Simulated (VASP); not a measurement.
# YBRh3 (Pm-3m) in VASP: a series of runs, part 2 of 2

VASP 6.6.1. Earlier steps stand in the parts before.

### 3 Single point, PBEsol

This run uses another cell than the first one, of 14.56 Å³/atom.

INCAR

```
SYSTEM = YBRh3
PREC = Accurate ; ENCUT = 500
EDIFF = 1E-6 ; ISMEAR = 0
SIGMA = 0.05 ; LREAL = .False.
LASPH = .True. ; NELM = 120
ALGO = Normal ; ISIF = 2
LWAVE = .False. ; LCHARG = .False.
GGA = PS ; NBANDS = 38
GGA_COMPAT = .False.
```

KPOINTS

```
regular mesh
0
Gamma
  4 4 4
  0 0 0
```

POSCAR

```
YBRh3
1.0
    4.1759851715      0.0000000000      0.0000000000
    0.0000000000      4.1759851715      0.0000000000
    0.0000000000      0.0000000000      4.1759851715
Y B Rh
1 1 3
Direct
    0.0000000000      0.0000000000      0.0000000000
    0.5000000000      0.5000000000      0.5000000000
    0.5000000000      0.5000000000      0.0000000000
    0.0000000000      0.5000000000      0.5000000000
    0.5000000000      0.0000000000      0.5000000000
```

Potentials or basis: VASP PAW PBE potentials, release 64 (Y_sv, B, Rh_pv).

Command:

```console
$ cat potpaw_PBE.64/Y_sv/POTCAR potpaw_PBE.64/B/POTCAR potpaw_PBE.64/Rh_pv/POTCAR > POTCAR
$ mpirun -np 1 vasp_std > vasp.out
```

OUTCAR:

```text
SYSTEM = YBRh3
   PREC = Accurate
   ENCUT = 500
   EDIFF = 1E-6
   ISMEAR = 0
   LREAL = .False.
   LASPH = .True.
   NELM = 120
   ISIF = 2
   GGA = PS

 ion  position               nearest neighbor table
   1  0.000  0.000  0.000-   3 2.95   4 2.95   5 2.95   4 2.95   5 2.95   3 2.95   4 2.95   4 2.95
                             3 2.95   5 2.95   5 2.95   3 2.95
   2  0.500  0.500  0.500-   3 2.09   4 2.09   5 2.09   3 2.09   5 2.09   4 2.09
   3  0.500  0.500  0.000-   2 2.09   2 2.09   4 2.95   5 2.95   1 2.95   4 2.95   5 2.95   1 2.95
                             5 2.95   5 2.95   1 2.95   4 2.95   4 2.95   1 2.95
   4  0.000  0.500  0.500-   2 2.09   2 2.09   3 2.95   5 2.95   1 2.95   3 2.95   1 2.95   5 2.95
                             1 2.95   1 2.95   3 2.95   5 2.95   3 2.95   5 2.95
   5  0.500  0.000  0.500-   2 2.09   2 2.09   3 2.95   4 2.95   1 2.95   3 2.95   1 2.95   3 2.95
                             4 2.95   3 2.95   1 2.95   4 2.95   1 2.95   4 2.95

  LATTYP: Found a simple cubic cell.
 ALAT       =     4.1759851715

  Lattice vectors:

 A1 = (   4.1759851715,   0.0000000000,   0.0000000000)
 A2 = (   0.0000000000,   4.1759851715,   0.0000000000)
 A3 = (   0.0000000000,   0.0000000000,   4.1759851715)

Analysis of symmetry for initial positions (statically):
=====================================================================
 Subroutine PRICEL returns:
 Original cell was already a primitive cell.

 Routine SETGRP: Setting up the symmetry group for a
 simple cubic supercell.

 Subroutine GETGRP returns: Found 48 space group operations
 (whereof 48 operations were pure point group operations)
 out of a pool of 48 trial point group operations.

The static configuration has the point symmetry O_h .

Analysis of symmetry for dynamics (positions and initial velocities):
=====================================================================
 Subroutine PRICEL returns:
 Original cell was already a primitive cell.

 Routine SETGRP: Setting up the symmetry group for a
 simple cubic supercell.

 Subroutine GETGRP returns: Found 48 space group operations
 (whereof 48 operations were pure point group operations)
 out of a pool of 48 trial point group operations.

The dynamic configuration has the point symmetry O_h .

 Subroutine INISYM returns: Found 48 space group operations
 (whereof 48 operations are pure point group operations),
 and found     1 'primitive' translations

----------------------------------------------------------------------------------------

                                     Primitive cell

  volume of cell :      72.8244

  direct lattice vectors                    reciprocal lattice vectors
     4.175985171  0.000000000  0.000000000     0.239464452  0.000000000  0.000000000
     0.000000000  4.175985171  0.000000000     0.000000000  0.239464452  0.000000000
     0.000000000  0.000000000  4.175985171     0.000000000  0.000000000  0.239464452

  length of vectors
     4.175985171  4.175985171  4.175985171     0.239464452  0.239464452  0.239464452

  position of ions in fractional coordinates (direct lattice)
     0.000000000  0.000000000  0.000000000
     0.500000000  0.500000000  0.500000000
     0.500000000  0.500000000  0.000000000
     0.000000000  0.500000000  0.500000000
[... 37 lines left out ...]
            Coordinates               Weight
  0.000000  0.000000  0.000000      1.000000
  0.250000  0.000000  0.000000      6.000000
  0.500000  0.000000  0.000000      3.000000
  0.250000  0.250000  0.000000     12.000000
  0.500000  0.250000  0.000000     12.000000
  0.500000  0.500000  0.000000      3.000000
  0.250000  0.250000  0.250000      8.000000
  0.500000  0.250000  0.250000     12.000000
  0.500000  0.500000  0.250000      6.000000
  0.500000  0.500000  0.500000      1.000000
   k-points           NKPTS =     10   k-points in BZ     NKDIM =     10   number of bands    NBANDS=     38
   number of dos      NEDOS =    301   number of ions     NIONS =      5
   total plane-waves  NPLWV =  27000
   dimension x,y,z NGX =    30 NGY =   30 NGZ =   30
   dimension x,y,z NGXF=    60 NGYF=   60 NGZF=   60
   ions per type =               1   1   3
   NGX,Y,Z   is equivalent  to a cutoff of  11.94, 11.94, 11.94 a.u.
   NGXF,Y,Z  is equivalent  to a cutoff of  23.89, 23.89, 23.89 a.u.
 SYSTEM =  YBRh3
   PREC   = accura    normal or accurate (medium, high low for compatibility)
   ISTART =      0    job   : 0-new  1-cont  2-samecut
   ICHARG =      2    charge: 1-file 2-atom 10-const
   ISPIN  =      1    spin polarized calculation?
   LNONCOLLINEAR =      F non collinear calculations
   LSORBIT =      F    spin-orbit coupling
   LASPH  =      T    aspherical Exc in radial PAW
   ENCUT  =  500.0 eV  36.75 Ry    6.06 a.u.   7.61  7.61  7.61*2*pi/ulx,y,z
   NELM   =    120;   NELMIN=  2; NELMDL= -5     # of ELM steps
   EDIFF  = 0.1E-05   stopping-criterion for ELM
   LREAL  =      F    real-space projection
   EDIFFG = 0.1E-04   stopping-criterion for IOM
   NSW    =      0    number of steps for IOM
   IBRION =     -1    ionic relax: 0-MD 1-quasi-New 2-CG
   NFREE  =      0    steps in history (QN), initial steepest desc. (CG)
   ISIF   =      2    stress and relaxation
   ISYM   =      2    0-nonsym 1-usesym 2-fastsym
   POTIM  = 0.5000    time-step for ionic-motion
   TEBEG  =    0.0;   TEEND  =   0.0 temperature during run
   PSTRESS=    0.0 pullay stress
   NELECT =      59.0000    total number of electrons
   NUPDOWN=      -1.0000    fix difference up-down
   EMIN   =  10.00;   EMAX   =-10.00  energy-range for DOS
   EFERMI =   0.00;   METHOD = LEGACY
   ISMEAR =     0;   SIGMA  =   0.05  broadening in eV -4-tet -1-fermi 0-gaus
   EFERMI_NEDOS =   21; number of points for ismear=-14 and -15
   IALGO  =     38    algorithm
   IMIX   =      4    mixing-type and parameters
     AMIX     =   0.40;   BMIX     =  1.00
     AMIX_MAG =   1.60;   BMIX_MAG =  1.00
  volume/ion in A,a.u.               =      14.56        98.29
  Fermi-wavevector in a.u.,A,eV,Ry     =   1.526159  2.884023 31.690179  2.329162
  Thomas-Fermi vector in A             =   2.634231
   LORBIT       =      0    0 simple, 1 ext, 2 COOP (PROOUT), +10 PAW based schemes
   GGA     = PS    functional components
   LHFCALC =     F    Hartree Fock is set to
   AEXX    =    0.0000 exact exchange contribution
   IVDW    =     0    specifies the selected vdW correction
   LEPSILON=     F    determine dielectric tensor
   LRPA    =     F    only Hartree local field effects (RPA)
 non-spin polarized calculation
 Gauss-broadening in eV      SIGMA  =   0.05
  energy-cutoff  :      500.00
  volume of cell :       72.82
 maximum number of plane-waves:      1856
   NGX = 15   NGY = 15   NGZ = 15

 number of electron      58.9999973 magnetization

 Free energy of the ion-electron system (eV)
  ---------------------------------------------------
  ext. energy  EPLUGINS =         0.00000000
  ---------------------------------------------------
  free energy    TOTEN  =       -42.20722468 eV

  energy without entropy =      -42.20298160  energy(sigma->0) =      -42.20510314

 E-fermi :   8.2462     XC(G=0): -12.8204

 val. band max:        8.2222302236   @ k =   0.5000   0.2500   0.2500
 cond. band min:       8.4079999716   @ k =   0.5000   0.5000   0.5000
 fundamental gap:      0.1857697479
 Fermi energy:         8.2461762417

 k-point     1 :       0.0000    0.0000    0.0000
  band No.  band energies     occupation
      1     -38.0707      2.00000
      2     -38.0707      2.00000
      3     -38.0707      2.00000
      4     -37.5661      2.00000
      5     -37.5661      2.00000
      6     -37.5661      2.00000
[... 399 lines left out ...]
     37      13.8863      0.00000
     38      16.0097      0.00000

------------------------ aborting loop because EDIFF is reached ----------------------------------------

  FORCE on cell =-STRESS in cart. coord.  units (eV):
  Direction    XX          YY          ZZ          XY          YZ          ZX
  --------------------------------------------------------------------------------------
  -------------------------------------------------------------------------------------
  Total       -1.7287339     -1.7287339     -1.7287339      0.0000000     -0.0000000      0.0000000
  in kB      -38.0331140    -38.0331140    -38.0331140      0.0000000     -0.0000000      0.0000000
  external PRESSURE =     -38.0331140 kB  Pullay stress =       0.0000000 kB

 VOLUME and BASIS-vectors are now :
 -----------------------------------------------------------------------------
  energy-cutoff  :      500.00
  volume of cell :       72.82
      direct lattice vectors                 reciprocal lattice vectors
     4.175985171  0.000000000  0.000000000     0.239464452  0.000000000  0.000000000
     0.000000000  4.175985171  0.000000000     0.000000000  0.239464452  0.000000000
     0.000000000  0.000000000  4.175985171     0.000000000  0.000000000  0.239464452

 POSITION                                       TOTAL-FORCE (eV/Angst)
 -----------------------------------------------------------------------------------
      0.00000      0.00000      0.00000         0.000000      0.000000      0.000000
      2.08799      2.08799      2.08799         0.000000      0.000000      0.000000
      2.08799      2.08799      0.00000         0.000000      0.000000      0.000000
      0.00000      2.08799      2.08799         0.000000      0.000000      0.000000
      2.08799      0.00000      2.08799         0.000000      0.000000      0.000000
 -----------------------------------------------------------------------------------
    total drift:                                0.000000      0.000000     -0.000000

  FREE ENERGIE OF THE ION-ELECTRON SYSTEM (eV)
  ---------------------------------------------------
  free  energy   TOTEN  =       -42.2072246752 eV

  energy  without entropy=      -42.2029815982  energy(sigma->0) =      -42.20510314
```

OSZICAR:

```text
N       E                     dE             d eps       ncg     rms          rms(c)
DAV:   1     0.619852234965E+03    0.61985E+03   -0.34347E+04   768   0.163E+03
DAV:   2    -0.210891081803E+02   -0.64094E+03   -0.62275E+03   814   0.495E+02
DAV:   3    -0.445894745261E+02   -0.23500E+02   -0.23022E+02   950   0.942E+01
DAV:   4    -0.453324456829E+02   -0.74297E+00   -0.74140E+00  1068   0.124E+01
DAV:   5    -0.453413038797E+02   -0.88582E-02   -0.88575E-02   914   0.133E+00    0.449E+01
DAV:   6    -0.426934031759E+02    0.26479E+01   -0.14570E+01   842   0.240E+01    0.178E+01
DAV:   7    -0.423585076059E+02    0.33490E+00   -0.33119E+00   850   0.121E+01    0.180E+01
DAV:   8    -0.422063657774E+02    0.15214E+00   -0.85524E-01   914   0.552E+00    0.434E+00
DAV:   9    -0.422092579101E+02   -0.28921E-02   -0.21632E-02   872   0.740E-01    0.617E-01
DAV:  10    -0.422072027616E+02    0.20551E-02   -0.64455E-03   780   0.399E-01    0.177E-01
DAV:  11    -0.422072400138E+02   -0.37252E-04   -0.11746E-03   884   0.145E-01    0.938E-02
DAV:  12    -0.422072253849E+02    0.14629E-04   -0.84832E-05   838   0.538E-02    0.219E-02
DAV:  13    -0.422072246752E+02    0.70971E-06   -0.50547E-06   862   0.104E-02
   1 F= -.42207225E+02 E0= -.42205103E+02  d E =-.424308E-02
```

Wall time 31 s (1 thread of Intel Xeon 8481C, shared host); peak memory 0.19 GiB.

What came out:

| Quantity | Value |
| --- | --- |
| Free energy | -42.2072 eV |
| Pressure | -3.8 GPa |
| Band gap on the k mesh | zero (an odd number of electrons rules out a gap without spin polarisation) |

Caveat: the k points lie up to 0.38 Å⁻¹ apart, too coarse for converged energies and pressures of a metal; the PAW data sets were made with another functional, which shifts forces and pressure a little.

The gap in the log of VASP goes by the Fermi energy; the results here count the filled bands.